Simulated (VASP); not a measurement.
These are HSE06 screened hybrid, VASP's PBE PAW potentials (set 64) (plane waves; VASP) values and carry that method's errors.

Input for VASP

**INCAR**
```
! general
SYSTEM    =  Mg31ZnO32
PREC      =  Normal
ENCUT     =  400   ! plane-wave cut-off (eV)
LREAL     =  Auto   ! projection in real space or not
LASPH     =  .TRUE.   ! aspherical one-centre terms
ISYM      =  0
NELECT    =  265.0

! electronic loop
EDIFF     =  1E-5
NELM      =  50
NELMIN    =  4
ALGO      =  Normal   ! blocked Davidson
LMAXMIX   =  4   ! l cut-off of mixed one-centre charges

! smearing
ISMEAR    =  0
SIGMA     =  0.05   ! width (eV)

! functional
GGA       =  PE
LHFCALC   =  .TRUE.
AEXX      =  0.25
HFSCREEN  =  0.2   ! 1/Angstrom
PRECFOCK  =  Fast

! spin
ISPIN     =  2   ! spin-polarised
MAGMOM    =  64*0.0156
NUPDOWN   =  1

! ions
ISIF      =  0

! output
LWAVE     =  .FALSE.
LCHARG    =  .FALSE.
LORBIT    =  10
```

**KPOINTS**
```
Automatic mesh
0
Gamma
1 1 1
0 0 0
```

File POSCAR:
```
Mg31ZnO32
1
    8.4869590160     0.0000000000     0.0000000000
    0.0000000000     8.4869590160     0.0000000000
    0.0000000000     0.0000000000     8.4869590160
Mg O Zn
31 32 1
Direct
  0.5000599739   0.9998095836   0.0003849589
  0.7500574388   0.2499598429   0.0005639121
  0.7499471241   0.9999067652   0.2503345875
  0.0000355371   0.9999890755   0.0002591629
  0.2500332394   0.2499197394   0.0004808863
  0.5000419992   0.4998070210   0.0007198286
  0.7499885964   0.7498576329   0.0004875867
  0.2498625152   0.9997891527   0.2502967248
  0.4999281076   0.2497265243   0.2506107882
  0.7499689591   0.4999120007   0.2506201554
  0.5000551084   0.9998125618   0.5003200707
  0.7499944507   0.2497908889   0.5005150671
  0.7502285637   0.9999412991   0.7503250320
  0.0000632241   0.4999973624   0.0005028124
  0.2500365435   0.7497940981   0.0004379420
  0.9998958233   0.2500524164   0.2505343551
  0.2499506151   0.4996685145   0.2506083485
  0.4999107849   0.7497863056   0.2505436131
  0.0000871994   0.9999283009   0.5001911802
  0.2501487145   0.2497681360   0.5004969700
  0.7501295880   0.7498703155   0.5004811557
  0.2502084740   0.9998853479   0.7502974108
  0.5001364983   0.2498315799   0.7506003453
  0.7500954056   0.4998866850   0.7506394174
  0.9999523738   0.7497877038   0.2504023058
  0.0000150783   0.4998978748   0.5005652130
  0.2500425559   0.7497976494   0.5003433245
  0.0001795948   0.2500767499   0.7503769374
  0.2501666225   0.4999371222   0.7505385684
  0.5001888894   0.7497201231   0.7504407994
  0.0002254004   0.7499561929   0.7503444284
  0.7497469385   0.2501327242   0.2507484003
  0.9999708375   0.4998969490   0.2503589627
  0.0000038496   0.2497401073   0.5004937267
  0.2501842102   0.2500245706   0.2507801213
  0.4999324123   0.4997486702   0.2473713886
  0.7497069710   0.7496545081   0.2506918394
  0.9999296415   0.9999209455   0.2501696360
  0.5000133895   0.2463422747   0.5005585183
  0.7531573125   0.4998504819   0.5005904376
  0.0000940933   0.7500558516   0.5003672772
  0.7499770642   0.2501077119   0.7502550045
  0.0001647704   0.5000254059   0.7507277021
  0.0000549779   0.2499926901   0.0004506765
  0.2501441659   0.7495486098   0.2505851025
  0.4999117557   0.9997998934   0.2500888458
  0.2469950387   0.4998177093   0.5004686116
  0.5001054232   0.7531259331   0.5004242860
  0.7504452235   0.9998796589   0.5003287543
  0.2503505810   0.2501556873   0.7502059280
  0.5001350854   0.4997561462   0.7538520236
  0.7498811880   0.7495594425   0.7501839889
  0.0002145787   0.9999443428   0.7503377472
  0.5000562800   0.2495536166   0.0005582107
  0.7503085710   0.4999002964   0.0006924969
  0.0000074422   0.7499926158   0.0003775773
  0.2497428260   0.9997348994   0.5002821776
  0.2504264637   0.7496546324   0.7501710433
  0.5002253056   0.9998656323   0.7507312257
  0.2497667173   0.4998424735   0.0005756590
  0.5000479093   0.7500268911   0.0005163616
  0.7502319676   0.9998951580   0.0003732030
  0.2498607188   0.9998555067   0.0003468352
  0.5001032906   0.4998663969   0.5004513421
```

POTCAR, in this order: Mg O Zn (PBE.64 set). Program: vasp_gam. Read from the step before: WAVECAR.

The resulting files:

File OSZICAR:
```
       N       E                     dE             d eps       ncg     rms          rms(c)
DAV:   1    -0.454917020803E+03   -0.45492E+03   -0.80743E+00   780   0.145E+01    0.243E+00
DAV:   2    -0.454994335672E+03   -0.77315E-01   -0.64665E-01   912   0.336E+00    0.118E+00
DAV:   3    -0.454983703552E+03    0.10632E-01   -0.57776E-02   867   0.811E-01    0.758E-01
DAV:   4    -0.454996194787E+03   -0.12491E-01   -0.89936E-03   723   0.246E-01    0.846E-01
DAV:   5    -0.455088038787E+03   -0.91844E-01   -0.21544E-02   784   0.501E-01    0.683E-01
DAV:   6    -0.455100122832E+03   -0.12084E-01   -0.12346E-02   747   0.321E-01    0.416E-01
DAV:   7    -0.455098736355E+03    0.13865E-02   -0.16410E-03   744   0.123E-01    0.240E-01
DAV:   8    -0.455098205143E+03    0.53121E-03   -0.35102E-04   744   0.620E-02    0.135E-01
DAV:   9    -0.455098036571E+03    0.16857E-03   -0.11164E-04   784   0.346E-02    0.750E-02
DAV:  10    -0.455097984116E+03    0.52455E-04   -0.33509E-05   560   0.197E-02    0.417E-02
DAV:  11    -0.455097968477E+03    0.15639E-04   -0.14618E-05   368   0.127E-02    0.230E-02
DAV:  12    -0.455097963768E+03    0.47092E-05   -0.48494E-06   392   0.839E-03
   1 F= -.45509796E+03 E0= -.45509796E+03  d E =-.865229E-11  mag=     1.0000
```

**OUTCAR**
```
------------------------ aborting loop because EDIFF is reached ----------------------------------------
  volume of cell :      611.30
      direct lattice vectors                 reciprocal lattice vectors
     8.486959016  0.000000000  0.000000000     0.117827834  0.000000000  0.000000000
     0.000000000  8.486959016  0.000000000     0.000000000  0.117827834  0.000000000
     0.000000000  0.000000000  8.486959016     0.000000000  0.000000000  0.117827834
  FREE ENERGIE OF THE ION-ELECTRON SYSTEM (eV)
  ---------------------------------------------------
  free  energy   TOTEN  =      -455.0979637682 eV

  energy  without entropy=     -455.0979637682  energy(sigma->0) =     -455.09796377

  exchange ACFDT corr.  =         0.00000000  see jH, gK, PRB 81, 115126

 total charge

# of ion       s       p       d       tot
------------------------------------------
    1        0.138   0.169   0.073   0.381
    2        0.138   0.169   0.072   0.379
    3        0.138   0.169   0.072   0.379
    4        0.139   0.169   0.073   0.380
    5        0.138   0.169   0.072   0.379
    6        0.141   0.170   0.074   0.385
    7        0.138   0.169   0.072   0.379
    8        0.138   0.169   0.072   0.379
    9        0.138   0.169   0.073   0.379
   10        0.138   0.169   0.073   0.379
   11        0.141   0.170   0.074   0.385
   12        0.138   0.169   0.073   0.379
   13        0.138   0.169   0.072   0.379
   14        0.139   0.169   0.073   0.381
   15        0.138   0.169   0.072   0.379
   16        0.138   0.169   0.072   0.379
   17        0.138   0.169   0.073   0.379
   18        0.138   0.169   0.073   0.379
   19        0.138   0.169   0.073   0.381
   20        0.138   0.169   0.073   0.379
   21        0.138   0.169   0.073   0.379
   22        0.138   0.169   0.072   0.379
   23        0.138   0.169   0.073   0.379
   24        0.138   0.169   0.072   0.379
   25        0.138   0.169   0.072   0.379
   26        0.141   0.170   0.074   0.385
   27        0.138   0.169   0.073   0.379
   28        0.138   0.169   0.072   0.379
   29        0.138   0.169   0.073   0.379
   30        0.138   0.168   0.072   0.379
   31        0.138   0.169   0.072   0.379
   32        1.571   3.576   0.000   5.147
   33        1.571   3.576   0.000   5.148
   34        1.571   3.576   0.000   5.147
   35        1.571   3.576   0.000   5.148
   36        1.573   3.564   0.000   5.137
   37        1.571   3.576   0.000   5.147
   38        1.571   3.575   0.000   5.147
   39        1.574   3.563   0.000   5.137
   40        1.573   3.564   0.000   5.137
   41        1.571   3.576   0.000   5.147
   42        1.571   3.576   0.000   5.147
   43        1.571   3.576   0.000   5.148
   44        1.571   3.576   0.000   5.147
   45        1.571   3.576   0.000   5.147
   46        1.571   3.576   0.000   5.147
   47        1.573   3.564   0.000   5.137
   48        1.574   3.563   0.000   5.137
   49        1.571   3.576   0.000   5.147
   50        1.571   3.576   0.000   5.147
   51        1.573   3.563   0.000   5.137
   52        1.571   3.576   0.000   5.147
   53        1.571   3.575   0.000   5.147
   54        1.571   3.576   0.000   5.147
   55        1.571   3.576   0.000   5.147
   56        1.571   3.576   0.000   5.147
   57        1.571   3.576   0.000   5.147
   58        1.571   3.576   0.000   5.147
   59        1.571   3.576   0.000   5.147
   60        1.571   3.576   0.000   5.147
   61        1.571   3.576   0.000   5.147
   62        1.571   3.575   0.000   5.147
   63        1.571   3.575   0.000   5.147
   64        0.363   0.401   9.937  10.701
--------------------------------------------------
tot         54.949 119.989  12.190 187.129

 magnetization (x)

# of ion       s       p       d       tot
------------------------------------------
    1       -0.001  -0.000  -0.000  -0.001
    2       -0.001  -0.000  -0.000  -0.001
    3       -0.001  -0.000  -0.000  -0.001
    4       -0.001  -0.000  -0.000  -0.001
    5       -0.001  -0.000  -0.000  -0.001
    6       -0.001  -0.000  -0.000  -0.001
    7       -0.001  -0.000  -0.000  -0.001
    8       -0.001  -0.000  -0.000  -0.001
    9       -0.001  -0.000  -0.000  -0.001
   10       -0.001  -0.000  -0.000  -0.001
   11       -0.001  -0.000  -0.000  -0.001
   12       -0.001  -0.000  -0.000  -0.001
   13       -0.001  -0.000  -0.000  -0.001
   14       -0.001  -0.000  -0.000  -0.001
   15       -0.001  -0.000  -0.000  -0.001
   16       -0.001  -0.000  -0.000  -0.001
   17       -0.001  -0.000  -0.000  -0.001
   18       -0.001  -0.000  -0.000  -0.001
   19       -0.001  -0.000  -0.000  -0.001
   20       -0.001  -0.000  -0.000  -0.001
   21       -0.001  -0.000  -0.000  -0.001
...
```
(Selected blocks of OUTCAR.)

### OUTCAR
```
 val. band max:        1.6751164356   @ k =   0.0000   0.0000   0.0000

 cond. band min:       2.1566024271   @ k =   0.0000   0.0000   0.0000


 Fermi energy:         1.9517070003

 spin component 1

 k-point     1 :       0.0000    0.0000    0.0000
  band No.  band energies     occupation
      1     -17.0541      1.00000
      2     -16.3365      1.00000
      3     -16.3001      1.00000
      4     -16.2989      1.00000
      5     -16.2980      1.00000
      6     -16.2957      1.00000
      7     -16.2896      1.00000
      8     -15.8810      1.00000
      9     -15.8762      1.00000
     10     -15.8742      1.00000
     11     -15.8629      1.00000
     12     -15.8624      1.00000
     13     -15.8414      1.00000
     14     -15.8393      1.00000
     15     -15.8300      1.00000
     16     -15.8201      1.00000
     17     -15.8181      1.00000
     18     -15.8173      1.00000
     19     -15.8167      1.00000
     20     -15.7729      1.00000
     21     -15.7704      1.00000
     22     -15.7693      1.00000
     23     -15.7616      1.00000
     24     -15.5303      1.00000
     25     -15.5235      1.00000
     26     -15.5039      1.00000
     27     -15.4738      1.00000
     28     -15.4682      1.00000
     29     -15.4616      1.00000
     30     -15.4563      1.00000
     31     -15.4515      1.00000
     32     -15.4376      1.00000
     33      -3.8144      1.00000
     34      -3.8109      1.00000
     35      -3.7193      1.00000
     36      -3.7164      1.00000
     37      -3.7109      1.00000
     38      -3.3415      1.00000
     39      -2.9504      1.00000
     40      -2.9363      1.00000
     41      -2.9214      1.00000
     42      -2.6344      1.00000
     43      -2.6257      1.00000
     44      -2.6030      1.00000
     45      -2.2956      1.00000
     46      -2.0046      1.00000
     47      -1.9691      1.00000
     48      -1.9615      1.00000
     49      -1.9592      1.00000
...
```

The cell is charged, with a uniform compensating background. The supercell is sampled at Γ alone, which is coarse: total energies, pressure and levels can be off, energies of defects by several tenths of an eV.

The cell is a supercell with a defect, built from MgO (rock salt): Zn_Mg, charge +1. The hole is spread over all the oxygens (about 0.03 μB each) rather than bound at Zn, so it is a hole at the top of the valence band. The "cond. band min" of 2.16 eV is this empty spin-down state, not the conduction band: in the spin-up channel, the lowest empty level is at 7.86 eV. The cell's shape comes from a PBE relaxation.
